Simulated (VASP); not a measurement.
These are HSE06 screened hybrid, VASP's PBE PAW potentials (set 64) (plane waves; VASP) values and carry that method's errors.

VASP ran on this input.

INCAR:
```
# general
SYSTEM  =Te
PREC    =Accurate
ENCUT   =520
LREAL   =.False.
LASPH   =.True.
ISYM    =3

# electronic loop
EDIFF   =1E-6
NELM    =60
ALGO    =Normal
LMAXMIX =4

# smearing
ISMEAR  =0
SIGMA   =0.05

# functional
GGA     =PE
LHFCALC =.True.
AEXX    =0.25
HFSCREEN=0.2
PRECFOCK=Fast

# ions
ISIF    =2

# output
LWAVE   =.False.
LCHARG  =.False.
```

**POSCAR**
```
Te
1
    2.2676717915    -3.9277224416     0.0000000000
    2.2676717915     3.9277224416     0.0000000000
    0.0000000000     0.0000000000     5.9564802310
Te
3
Direct
  1.0000000000   0.2662266384   0.6666670000
  0.7337733616   0.7337733616   0.0000000000
  0.2662266384   1.0000000000   0.3333330000
```

**KPOINTS**
```
kpoints
0
G
 4 4 4
0 0 0
```

File KPOINTS_OPT:
```
named points and PBE's band edges
8
Reciprocal
  0.000000   0.000000   0.000000 1 ! GAMMA
  0.000000   0.000000   0.500000 1 ! A
  0.333330   0.333330   0.000000 1 ! K
  0.333330   0.333330   0.500000 1 ! H
  0.500000   0.000000   0.000000 1 ! M
  0.500000   0.000000   0.500000 1 ! L
  0.351850   0.296300   0.500000 1 ! near an edge
  0.370370   0.259260   0.500000 1 ! near an edge
```

POTCAR, in this order: Te (PBE.64 set). Program: vasp_std. Read from the step before: WAVECAR.

The run wrote:

OSZICAR:
```
       N       E                     dE             d eps       ncg     rms          rms(c)
DAV:   1    -0.118684014951E+02   -0.11868E+02   -0.25876E+00   338   0.122E+01    0.201E+01
DAV:   2    -0.118853185853E+02   -0.16917E-01   -0.54519E-02   431   0.202E+00    0.136E+01
DAV:   3    -0.118840843533E+02    0.12342E-02   -0.24050E-03   398   0.306E-01    0.862E+00
DAV:   4    -0.118835454094E+02    0.53894E-03   -0.53330E-04   358   0.140E-01    0.524E+00
DAV:   5    -0.118833998282E+02    0.14558E-03   -0.15011E-04   361   0.770E-02    0.317E+00
DAV:   6    -0.118833635109E+02    0.36317E-04   -0.38389E-05   363   0.407E-02    0.190E+00
DAV:   7    -0.118833570230E+02    0.64879E-05   -0.10570E-05   358   0.220E-02    0.114E+00
DAV:   8    -0.118833576142E+02   -0.59118E-06   -0.27624E-06   263   0.123E-02
   1 F= -.11883358E+02 E0= -.11883358E+02  d E =-.271499E-13
       N       E                     dE             ncg
```

**OUTCAR**
```
------------------------ aborting loop because EDIFF is reached ----------------------------------------
  FORCE on cell =-STRESS in cart. coord.  units (eV):
  Direction    XX          YY          ZZ          XY          YZ          ZX
  --------------------------------------------------------------------------------------
  Total       -1.1315493     -1.1315491     -2.0363879      0.0000000     -0.0000000      0.0000000
  in kB      -17.0861168    -17.0861141    -30.7489582      0.0000000     -0.0000000      0.0000000
  external PRESSURE =     -21.6403964 kB  Pullay stress =       0.0000000 kB
  volume of cell :      106.11
      direct lattice vectors                 reciprocal lattice vectors
     2.267671792 -3.927722442  0.000000000     0.220490462 -0.127300238  0.000000000
     2.267671792  3.927722442  0.000000000     0.220490462  0.127300238  0.000000000
     0.000000000  0.000000000  5.956480231     0.000000000  0.000000000  0.167884382
 POSITION                                       TOTAL-FORCE (eV/Angst)
 -----------------------------------------------------------------------------------
      0.60371      1.04566      3.97099        -0.237525     -0.411405      0.000000
      3.32791      0.00000      0.00000         0.475049      0.000000     -0.000000
      0.60371     -1.04566      1.98549        -0.237525      0.411405     -0.000000
 -----------------------------------------------------------------------------------
    total drift:                               -0.000004      0.000002     -0.000050
  FREE ENERGIE OF THE ION-ELECTRON SYSTEM (eV)
  ---------------------------------------------------
  free  energy   TOTEN  =       -11.8833576142 eV

  energy  without entropy=      -11.8833576142  energy(sigma->0) =      -11.88335761

  exchange ACFDT corr.  =         0.00000000  see jH, gK, PRB 81, 115126
```
(Selected blocks of OUTCAR.)

File OUTCAR:
```
 val. band max:        4.8874810183   @ k =   0.5000  -0.0000   0.5000

 cond. band min:       6.0367353211   @ k =   0.0000   0.0000   0.5000


 Fermi energy:         5.1355184961

 k-point     1 :       0.0000    0.0000    0.0000
  band No.  band energies     occupation
      1      -9.5922      2.00000
      2      -6.0781      2.00000
      3      -6.0780      2.00000
      4       1.8049      2.00000
      5       2.1258      2.00000
      6       2.1258      2.00000
      7       3.2411      2.00000
      8       3.2411      2.00000
      9       4.1458      2.00000
     10       6.5731      0.00000
     11       6.5731      0.00000
     12       7.2095      0.00000
     13      10.7705      0.00000

 k-point     2 :       0.2500   -0.0000    0.0000
  band No.  band energies     occupation
      1      -9.1818      2.00000
      2      -6.2904      2.00000
      3      -5.9804      2.00000
      4       0.2166      2.00000
      5       0.9842      2.00000
      6       1.4578      2.00000
      7       3.4728      2.00000
      8       3.9618      2.00000
      9       4.1521      2.00000
     10       6.4272      0.00000
     11       6.6244      0.00000
     12       7.4506      0.00000
     13       9.6288      0.00000

 k-point     3 :       0.5000   -0.0000    0.0000
  band No.  band energies     occupation
      1      -8.5378      2.00000
      2      -6.8507      2.00000
      3      -5.8663      2.00000
      4      -0.0345      2.00000
      5       0.4455      2.00000
      6       1.2712      2.00000
      7       1.4204      2.00000
      8       3.9545      2.00000
      9       4.1485      2.00000
     10       6.4184      0.00000
     11       6.5238      0.00000
     12       8.7657      0.00000
     13       9.3801      0.00000

 k-point     4 :       0.2500    0.2500    0.0000
  band No.  band energies     occupation
      1      -8.5750      2.00000
      2      -6.5466      2.00000
      3      -6.1748      2.00000
...
```

Unless said otherwise, spin-orbit coupling is left out, though it shifts the bands of the heavy elements here.

The compound is Te in the trig structure. It was relaxed first with PBE, so forces and stress remain under HSE06. The band edges printed in OUTCAR are those of the 4×4×4 mesh, which misses H, and overstate the gap. With the points of KPOINTS_OPT included, the gap is 0.64 eV, from a point near H to H.
